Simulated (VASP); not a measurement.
# TaAlO3 (P1) in VASP: relaxation of cell and atoms with PBE

Aim: the relaxation of cell and atoms of TaAlO3 with PBE.

Program: VASP 6.6.1. These are calculated values, not measurements. Logs are shortened: lines on timing, memory, paths and dates and some standing lists are left out, and cuts for length are marked.

## (1) Starting point

The typed cell holds 10 atoms: a = 5.726 Å, b = 2.955 Å, c = 7.718 Å, α = 91.86°, β = 89.93°, γ = 119.33°.

The cell was built by a generator and needn't be a form met in nature.

## (2) Relaxation of cell and atoms, PBE

INCAR reads:

```
SYSTEM = TaAlO3
  PREC = Normal
  ENCUT = 520
  EDIFF = 1E-5
  ISMEAR = 0
  SIGMA = 0.05
  LREAL = Auto
  LASPH = .True.
  NELM = 80
  ALGO = Fast
  ISIF = 3
  LWAVE = .False.
  LCHARG = .False.
  GGA = PE
  IBRION = 2
  NSW = 110
  EDIFFG = -0.03
  ISYM = 0
  KPAR = 4
```

KPOINTS reads:

```
regular mesh
0
Gamma
  7 7 3
  0 0 0
```

POSCAR reads:

```
TaAlO3
1.0
    5.7261610700     -0.0184023300      0.0033402800
   -1.4395082200      2.5807439500     -0.0477840500
    0.0043745700     -0.1419964600      7.7162345900
Ta Al O
2 2 6
Direct
    0.9856130700      0.9954483300      0.1507820500
    0.4855653100      0.0129690400      0.1381292100
    0.3197550700      0.4118629400      0.5539764300
    0.8763798600      0.3242484600      0.5421976200
    0.9947887100      0.0503872800      0.6421920700
    0.4798980700      0.9017082100      0.6351432000
    0.1931369200      0.6242531200      0.0406491100
    0.6488506700      0.6896815800      0.0007887600
    0.1659781400      0.5674579800      0.3843816700
    0.7301624800      0.8402598300      0.4053393600
```

Potentials or basis: VASP PAW PBE potentials, release 64 (Ta_pv, Al, O).

Launch:

```
cat potpaw_PBE.64/Ta_pv/POTCAR potpaw_PBE.64/Al/POTCAR potpaw_PBE.64/O/POTCAR > POTCAR
mpirun -np 4 vasp_std > vasp.out
```

OUTCAR:

```text
SYSTEM = TaAlO3
   PREC = Normal
   ENCUT = 520
   EDIFF = 1E-5
   ISMEAR = 0
   LREAL = Auto
   LASPH = .True.
   NELM = 80
   ISIF = 3
   GGA = PE
   IBRION = 2
   NSW = 110
   EDIFFG = -0.03
   ISYM = 0

 ion  position               nearest neighbor table
   1  0.986  0.995  0.151-   7 1.88   8 2.03   7 2.13   9 2.30  10 2.37   9 2.71   2 2.84   2 2.89
                             2 2.91   2 2.97   4 3.30
   2  0.486  0.013  0.138-   7 1.66   8 1.93   8 2.07   9 2.55  10 2.69   1 2.84   1 2.89   1 2.91
                             1 2.97
   3  0.320  0.412  0.554-   6 1.40   9 1.77   5 1.78   6 2.22  10 2.37   4 2.42   9 2.52   4 2.96
                             4 3.01   4 3.32
   4  0.876  0.324  0.542-   5 1.51  10 1.61   9 1.91   5 2.03   6 2.12  10 2.35   3 2.42   3 2.96
                             3 3.01   1 3.30   3 3.32
   5  0.995  0.050  0.642-   4 1.51   3 1.78   4 2.03
   6  0.480  0.902  0.635-   3 1.40   4 2.12   3 2.22
   7  0.193  0.624  0.041-   2 1.66   1 1.88   1 2.13
   8  0.649  0.690  0.001-   2 1.93   1 2.03   2 2.07
   9  0.166  0.567  0.384-   3 1.77   4 1.91   1 2.30   3 2.52   2 2.55   1 2.71
  10  0.730  0.840  0.405-   4 1.61   4 2.35   1 2.37   3 2.37   2 2.69

IMPORTANT INFORMATION: All symmetrisations will be switched off!
NOSYMM: (Re-)initialisation of all symmetry stuff for point group C_1.

----------------------------------------------------------------------------------------

                                     Primitive cell

  volume of cell :     113.7860

  direct lattice vectors                    reciprocal lattice vectors
     5.726161070 -0.018402330  0.003340280     0.174949794  0.097616334  0.001697181
    -1.439508220  2.580743950 -0.047784050     0.001243759  0.388311217  0.007145114
     0.004374570 -0.141996460  7.716234590    -0.000068032  0.002362424  0.129640402

  length of vectors
     5.726191614  2.955453699  7.717542250     0.200347846  0.388378940  0.129661943

  position of ions in fractional coordinates (direct lattice)
     0.985613070  0.995448330  0.150782050
     0.485565310  0.012969040  0.138129210
     0.319755070  0.411862940  0.553976430
     0.876379860  0.324248460  0.542197620
     0.994788710  0.050387280  0.642192070
     0.479898070  0.901708210  0.635143200
     0.193136920  0.624253120  0.040649110
     0.648850670  0.689681580  0.000788760
     0.165978140  0.567457980  0.384381670
     0.730162480  0.840259830  0.405339360

  ion indices of the primitive-cell ions
   primitive index   ion index
                 1           1
                 2           2
                 3           3
                 4           4
                 5           5
                 6           6
                 7           7
                 8           8
                 9           9
                10          10

----------------------------------------------------------------------------------------

 KPOINTS: regular mesh

Automatic generation of k-mesh.
 Grid dimensions read from file:
 generate k-points for:    7    7    3

 Generating k-lattice:

  Cartesian coordinates                     Fractional coordinates (reciprocal lattice)
     0.024992828  0.013945191  0.000242454     0.142857143  0.000000000  0.000000000
     0.000177680  0.055473031  0.001020731    -0.000000000  0.142857143  0.000000000
    -0.000022677  0.000787475  0.043213467     0.000000000  0.000000000  0.333333333

  Length of vectors
     0.028621121  0.055482706  0.043220648

  Shift w.r.t. Gamma in fractional coordinates (k-lattice)
     0.000000000  0.000000000  0.000000000

 Subroutine IBZKPT returns following result:
 ===========================================

 Found     74 irreducible k-points:

 Following reciprocal coordinates:
            Coordinates               Weight
  0.000000  0.000000  0.000000      1.000000
  0.142857  0.000000 -0.000000      2.000000
  0.285714  0.000000 -0.000000      2.000000
  0.428571  0.000000 -0.000000      2.000000
  0.000000  0.142857 -0.000000      2.000000
  0.142857  0.142857 -0.000000      2.000000
[... 16 lines left out ...]
 -0.428571  0.428571 -0.000000      2.000000
 -0.285714  0.428571 -0.000000      2.000000
 [... further k-points ...]
   k-points           NKPTS =     74   k-points in BZ     NKDIM =     74   number of bands    NBANDS=     38
   number of dos      NEDOS =    301   number of ions     NIONS =     10
   total plane-waves  NPLWV =  24576
   dimension x,y,z NGX =    32 NGY =   16 NGZ =   48
   dimension x,y,z NGXF=    64 NGYF=   32 NGZF=   96
   ions per type =               2   2   6
   NGX,Y,Z   is equivalent  to a cutoff of   9.29,  9.00, 10.34 a.u.
   NGXF,Y,Z  is equivalent  to a cutoff of  18.58, 18.00, 20.68 a.u.
 SYSTEM =  TaAlO3
   PREC   = normal    normal or accurate (medium, high low for compatibility)
   ISTART =      0    job   : 0-new  1-cont  2-samecut
   ICHARG =      2    charge: 1-file 2-atom 10-const
   ISPIN  =      1    spin polarized calculation?
   LNONCOLLINEAR =      F non collinear calculations
   LSORBIT =      F    spin-orbit coupling
   LASPH  =      T    aspherical Exc in radial PAW
   ENCUT  =  520.0 eV  38.22 Ry    6.18 a.u.  10.65  5.50 14.35*2*pi/ulx,y,z
   NELM   =     80;   NELMIN=  2; NELMDL= -5     # of ELM steps
   EDIFF  = 0.1E-04   stopping-criterion for ELM
   LREAL  =      T    real-space projection
   EDIFFG = -.3E-01   stopping-criterion for IOM
   NSW    =    110    number of steps for IOM
   IBRION =      2    ionic relax: 0-MD 1-quasi-New 2-CG
   NFREE  =      1    steps in history (QN), initial steepest desc. (CG)
   ISIF   =      3    stress and relaxation
   ISYM   =      0    0-nonsym 1-usesym 2-fastsym
   POTIM  = 0.5000    time-step for ionic-motion
   TEBEG  =    0.0;   TEEND  =   0.0 temperature during run
   PSTRESS=    0.0 pullay stress
   NELECT =      64.0000    total number of electrons
   NUPDOWN=      -1.0000    fix difference up-down
   EMIN   =  10.00;   EMAX   =-10.00  energy-range for DOS
   EFERMI =   0.00;   METHOD = LEGACY
   ISMEAR =     0;   SIGMA  =   0.05  broadening in eV -4-tet -1-fermi 0-gaus
   EFERMI_NEDOS =   21; number of points for ismear=-14 and -15
   IALGO  =     68    algorithm
   IMIX   =      4    mixing-type and parameters
     AMIX     =   0.40;   BMIX     =  1.00
     AMIX_MAG =   1.60;   BMIX_MAG =  1.00
  volume/ion in A,a.u.               =      11.38        76.79
  Fermi-wavevector in a.u.,A,eV,Ry     =   1.351362  2.553705 24.846695  1.826181
  Thomas-Fermi vector in A             =   2.478790
   LORBIT       =      0    0 simple, 1 ext, 2 COOP (PROOUT), +10 PAW based schemes
   GGA     = PE    functional components
   LHFCALC =     F    Hartree Fock is set to
   AEXX    =    0.0000 exact exchange contribution
   IVDW    =     0    specifies the selected vdW correction
   LEPSILON=     F    determine dielectric tensor
   LRPA    =     F    only Hartree local field effects (RPA)
 conjugate gradient relaxation of ions
 non-spin polarized calculation
 RMM-DIIS sequential band-by-band and
 Gauss-broadening in eV      SIGMA  =   0.05
  energy-cutoff  :      520.00
  volume of cell :      113.79
 maximum number of plane-waves:      3090
   NGX = 21   NGY = 11   NGZ = 29

--------------------------------------- Ionic step        1  -------------------------------------------

 number of electron      63.9999971 magnetization

 Free energy of the ion-electron system (eV)
  ---------------------------------------------------
  ext. energy  EPLUGINS =         0.00000000
  ---------------------------------------------------
  free energy    TOTEN  =       -74.25661925 eV

  energy without entropy =      -74.25661925  energy(sigma->0) =      -74.25661925

------------------------ aborting loop because EDIFF is reached ----------------------------------------

  FORCE on cell =-STRESS in cart. coord.  units (eV):
  Direction    XX          YY          ZZ          XY          YZ          ZX
  --------------------------------------------------------------------------------------
  -------------------------------------------------------------------------------------
  Total       33.2293183     43.0635389     19.9369475     10.8975246     15.7588005     13.1030232
  in kB      467.8892978    606.3611884    280.7245176    153.4438673    221.8936315    184.4986490
  external PRESSURE =     451.6583346 kB  Pullay stress =       0.0000000 kB
[... 113 lines left out ...]
  FREE ENERGIE OF THE ION-ELECTRON SYSTEM (eV)
  ---------------------------------------------------
  free  energy   TOTEN  =       -71.5631190876 eV

  energy  without entropy=      -71.5582655050  energy(sigma->0) =      -71.56069230

 E-fermi :   2.7902     XC(G=0):  -9.8070

 val. band max:        2.7843582609   @ k =   0.1429   0.0000   0.3333
 cond. band min:       2.8185791714   @ k =   0.1429   0.0000  -0.0000
 fundamental gap:      0.0342209105
 Fermi energy:         2.7901684681

 k-point     1 :       0.0000    0.0000    0.0000
  band No.  band energies     occupation
      1     -33.1932      2.00000
      2     -33.1322      2.00000
      3     -32.9733      2.00000
      4     -32.8531      2.00000
      5     -32.6880      2.00000
      6     -32.6212      2.00000
[... 973 lines left out ...]
     37       5.2122      0.00000
     38       5.4606      0.00000

 [... further k-points ...]

[... ionic steps 4 to 105 ...]

--------------------------------------- Ionic step      106  -------------------------------------------

 number of electron      63.9999998 magnetization

------------------------ aborting loop because EDIFF is reached ----------------------------------------

  FORCE on cell =-STRESS in cart. coord.  units (eV):
  Direction    XX          YY          ZZ          XY          YZ          ZX
  --------------------------------------------------------------------------------------
  -------------------------------------------------------------------------------------
  Total       -0.0096594      0.0409728     -0.0035997      0.0036809     -0.0134867     -0.0032514
  in kB       -0.1386741      0.5882215     -0.0516783      0.0528439     -0.1936211     -0.0466783
  external PRESSURE =       0.1326230 kB  Pullay stress =       0.0000000 kB
[... 73 lines left out ...]
  energy  without entropy=      -86.2859199215  energy(sigma->0) =      -86.28591992

--------------------------------------- Ionic step      108  -------------------------------------------

 number of electron      63.9999996 magnetization

 Free energy of the ion-electron system (eV)
  ---------------------------------------------------
  ext. energy  EPLUGINS =         0.00000000
  ---------------------------------------------------
  free energy    TOTEN  =       -86.28625608 eV

  energy without entropy =      -86.28625608  energy(sigma->0) =      -86.28625608

 E-fermi :   7.4725     XC(G=0): -11.2414

 val. band max:        7.2341332818   @ k =   0.1429   0.0000   0.3333
 cond. band min:       7.8275526884   @ k =  -0.1429   0.1429  -0.0000
 fundamental gap:      0.5934194066
 Fermi energy:         7.4724889797

 k-point     1 :       0.0000    0.0000    0.0000
  band No.  band energies     occupation
      1     -28.6536      2.00000
      2     -28.4289      2.00000
      3     -28.2245      2.00000
      4     -27.9596      2.00000
      5     -27.7789      2.00000
      6     -27.7691      2.00000
[... 973 lines left out ...]
     37      10.7120      0.00000
     38      11.2278      0.00000

 [... further k-points ...]
[... 5 lines left out ...]
  --------------------------------------------------------------------------------------
  -------------------------------------------------------------------------------------
  Total        0.0361903      0.0387944     -0.1043467     -0.0341149     -0.0170557      0.0039477
  in kB        0.5196551      0.5570469     -1.4983094     -0.4898539     -0.2449027      0.0566854
  external PRESSURE =      -0.1405358 kB  Pullay stress =       0.0000000 kB
[... 25 lines left out ...]
  FREE ENERGIE OF THE ION-ELECTRON SYSTEM (eV)
  ---------------------------------------------------
  free  energy   TOTEN  =       -86.2862560765 eV

  energy  without entropy=      -86.2862560765  energy(sigma->0) =      -86.28625608

 reached required accuracy - stopping structural energy minimisation
```

Run time: 36 min. Hardware: 4 MPI ranks of Intel Xeon Platinum 8488C (Sapphire Rapids), shared host; peak memory 0.31 GiB.

What came out:

```yaml
Free_energy: -86.2863 eV
Relaxed_volume: 11.16 Å³/atom
Relaxed_cell: a = 5.990 Å, b = 2.994 Å, c = 7.347 Å, α = 78.91°, β = 100.86°, γ = 119.77°
Space_group_after_relaxing_to_0.05_Å: Cm (No. 8)
Energy_gained_by_relaxing: 1203.0 meV/atom
Ionic_steps: 108
Pressure_after_relaxing: 0.0 GPa
Largest_force_after_relaxing: 0.029 eV/Å
Band_gap_on_the_k_mesh: 0.59 eV, indirect (least direct gap 0.77 eV)
```

Forces on the atoms (eV/Å):
```
Ta   0.018  0.002 -0.009
Ta   0.003 -0.006 -0.006
Al  -0.017  0.024  0.000
Al  -0.003  0.026 -0.002
O   -0.011 -0.007  0.002
O   -0.003  0.004  0.013
O    0.015  0.007 -0.003
O   -0.016 -0.012 -0.003
O   -0.005 -0.027  0.002
O    0.018 -0.010  0.006
```

Stress tensor (GPa, compression positive):
```
 0.05 -0.05  0.01
-0.05  0.06 -0.02
 0.01 -0.02 -0.15
```

The path:
| step | energy change (eV) | largest force (eV/Å) | pressure (GPa) | volume (Å³) |
| --- | --- | --- | --- | --- |
| 1 | 0.0000 | 20.1750 | 45.17 | 113.79 |
| 4 | -0.3681 | 5.3683 | -28.61 | 150.47 |
| 7 | -10.1236 | 1.8511 | -9.29 | 118.32 |
| 10 | -10.6538 | 1.7154 | 3.88 | 111.65 |
| 13 | -10.9863 | 0.4874 | -1.63 | 113.15 |
| 16 | -11.0192 | 0.3527 | 0.55 | 112.12 |
| 19 | -11.0401 | 0.1713 | 0.06 | 112.27 |
| 22 | -11.0450 | 0.1840 | 0.13 | 112.48 |
| 25 | -11.0519 | 0.0819 | 0.18 | 112.58 |
| 28 | -11.0539 | 0.0602 | 0.07 | 112.80 |
| 31 | -11.0554 | 0.1171 | -0.37 | 113.19 |
| 34 | -11.0572 | 0.1397 | 0.46 | 113.20 |
| 37 | -11.0623 | 0.2233 | 0.23 | 114.29 |
| 40 | -11.0665 | 0.1722 | -0.68 | 115.39 |
| 43 | -11.0745 | 0.2224 | 0.18 | 116.04 |
| 46 | -11.0787 | 0.3169 | 0.61 | 116.30 |
| 49 | -11.1010 | 0.4769 | -1.26 | 118.75 |
| 52 | -11.1061 | 0.5599 | -2.03 | 119.99 |
| 55 | -11.1477 | 0.7201 | -2.25 | 121.88 |
| 58 | -11.2509 | 1.2750 | -2.18 | 125.35 |
| 61 | -11.4679 | 1.2550 | 4.26 | 122.05 |
| 64 | -11.6089 | 0.6874 | -1.40 | 124.04 |
| 67 | -11.7086 | 0.3364 | -0.07 | 122.56 |
| 70 | -11.7659 | 0.4530 | -1.33 | 121.29 |
| 73 | -11.8350 | 0.6449 | 1.87 | 116.22 |
| 76 | -11.8987 | 0.7191 | -0.74 | 112.75 |
| 79 | -11.9540 | 0.4902 | -0.66 | 112.26 |
| 82 | -12.0018 | 0.2294 | 0.18 | 110.80 |
| 85 | -12.0131 | 0.1768 | 0.31 | 110.39 |
| 88 | -12.0199 | 0.0786 | 0.02 | 110.57 |
| 91 | -12.0228 | 0.0826 | 0.19 | 110.74 |
| 94 | -12.0248 | 0.0600 | -0.22 | 111.12 |
| 97 | -12.0271 | 0.0498 | 0.04 | 111.36 |
| 100 | -12.0279 | 0.0611 | -0.04 | 111.51 |
| 103 | -12.0288 | 0.0425 | 0.06 | 111.60 |
| 106 | -12.0293 | 0.0382 | 0.01 | 111.60 |
| 108 | -12.0296 | 0.0291 | -0.01 | 111.58 |

Final structure:
```
Ta Al O
1.0
     5.96950    0.02314   -0.49491
    -1.48095    2.59010    0.25405
    -0.78602    0.46941    7.28972
Ta Al O
2 2 6
Cartesian
  -1.2675 2.5096 1.3784
  1.7176 2.5215 1.1294
  0.5023 1.4716 4.3327
  3.4860 1.4842 4.0861
  5.0113 0.6041 4.3115
  2.0266 0.5910 4.5589
  -0.6663 2.1786 7.2925
  2.3214 2.1924 7.0445
  0.3384 1.5816 2.5606
  3.3199 1.5909 2.3133
```

Caveat: spin-orbit coupling is left out, which moves the levels of the heavy elements; an odd mesh through Γ misses points on the zone boundary, where band edges often lie.
